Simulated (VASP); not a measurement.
Output of a VASP run:

**OSZICAR**
```
       N       E                     dE             d eps       ncg     rms          rms(c)
DAV:   1     0.586063663524E+03    0.58606E+03   -0.23660E+04  1781   0.193E+03
DAV:   2     0.669794659025E+02   -0.51908E+03   -0.50371E+03  1548   0.535E+02
DAV:   3    -0.319523275043E+02   -0.98932E+02   -0.96804E+02  1930   0.183E+02
DAV:   4    -0.388920293264E+02   -0.69397E+01   -0.68797E+01  2072   0.544E+01
DAV:   5    -0.391994374319E+02   -0.30741E+00   -0.30698E+00  2232   0.114E+01    0.198E+01
DAV:   6    -0.392090411324E+02   -0.96037E-02   -0.55038E+01  2295   0.113E+02    0.141E+01
DAV:   7    -0.362711258544E+02    0.29379E+01   -0.13567E+01  2000   0.957E+01    0.855E+00
DAV:   8    -0.366884032020E+02   -0.41728E+00   -0.68559E+00  2384   0.310E+01    0.467E+00
DAV:   9    -0.364515338348E+02    0.23687E+00   -0.21268E+00  2149   0.247E+01    0.753E-01
DAV:  10    -0.364540205651E+02   -0.24867E-02   -0.13899E-01  2373   0.508E+00    0.323E-01
DAV:  11    -0.364549880733E+02   -0.96751E-03   -0.11939E-02  2424   0.656E-01    0.149E-01
DAV:  12    -0.364552099955E+02   -0.22192E-03   -0.12501E-03  2285   0.499E-01    0.847E-02
DAV:  13    -0.364551318209E+02    0.78175E-04   -0.92706E-04  2288   0.587E-01    0.410E-02
DAV:  14    -0.364551301350E+02    0.16858E-05   -0.92060E-05  2432   0.114E-01    0.235E-02
DAV:  15    -0.364551319968E+02   -0.18618E-05   -0.12921E-05  2440   0.428E-02    0.154E-02
DAV:  16    -0.364551320548E+02   -0.57918E-07   -0.14541E-05  2000   0.609E-02    0.601E-03
DAV:  17    -0.364551320036E+02    0.51128E-07   -0.11078E-06   984   0.229E-02
   1 F= -.36455132E+02 E0= -.36455104E+02  d E =-.557532E-04
```

OUTCAR:
```
------------------------ aborting loop because EDIFF is reached ----------------------------------------
  FORCE on cell =-STRESS in cart. coord.  units (eV):
  Direction    XX          YY          ZZ          XY          YZ          ZX
  --------------------------------------------------------------------------------------
  Total        0.7659962      0.7659962      0.7692885      0.0000000      0.0000000      0.0000000
  in kB        8.5833529      8.5833529      8.6202446      0.0000000      0.0000000      0.0000000
  external PRESSURE =       8.5956502 kB  Pullay stress =       0.0000000 kB
  volume of cell :      142.98
      direct lattice vectors                 reciprocal lattice vectors
    -2.610059000  2.610059000  5.247103000     0.000000000  0.191566551  0.095290678
     2.610059000 -2.610059000  5.247103000     0.191566551  0.000000000  0.095290678
     2.610059000  2.610059000 -5.247103000     0.191566551  0.191566551  0.000000000
  FREE ENERGIE OF THE ION-ELECTRON SYSTEM (eV)
  ---------------------------------------------------
  free  energy   TOTEN  =       -36.4551320036 eV

  energy  without entropy=      -36.4550762504  energy(sigma->0) =      -36.45510413
```
(Selected blocks of OUTCAR.)

File POSCAR:
```
ZnCu2GeS4
1
   -2.6100590000     2.6100590000     5.2471030000
    2.6100590000    -2.6100590000     5.2471030000
    2.6100590000     2.6100590000    -5.2471030000
Zn Cu Ge S
1 2 1 4
Direct
  0.0000000000   0.0000000000   0.0000000000
  0.2500000000   0.7500000000   0.5000000000
  0.7500000000   0.2500000000   0.5000000000
  0.5000000000   0.5000000000   0.0000000000
  0.8701200000   0.8701200000   0.4855400000
  0.1298800000   0.6154200000   0.0000000000
  0.3845800000   0.3845800000   0.5144600000
  0.6154200000   0.1298800000   0.0000000000
```

### Question
Write an INCAR and KPOINTS that could have produced this output.

### Answer
Several could match; the one computed here: the input of the run itself, PBEsol GGA, plane waves, VASP's PBE PAW potentials (set 64).

### INCAR
```
ALGO = Normal
EDIFF = 1E-6
ENCUT = 300
GGA = PS
ISIF = 2
ISMEAR = -1
LASPH = .TRUE.
LCHARG = .FALSE.
LMAXMIX = 4
LREAL = .FALSE.
LWAVE = .FALSE.
NELM = 100
PREC = Accurate
SIGMA = 0.05
SYSTEM = ZnCu2GeS4
```

File KPOINTS:
```
kpoints
0
Gamma
5 5 5
```

POTCAR, in this order: Zn Cu Ge_d S (PBE.64 set). Program: vasp_std.

At this cut-off the stress carries a Pulay error, which pulls relaxed volumes low.

The structure comes from a computed database's ZnCu2GeS4 entry; how it stands against other phases isn't given here. The cell was not relaxed at this level.
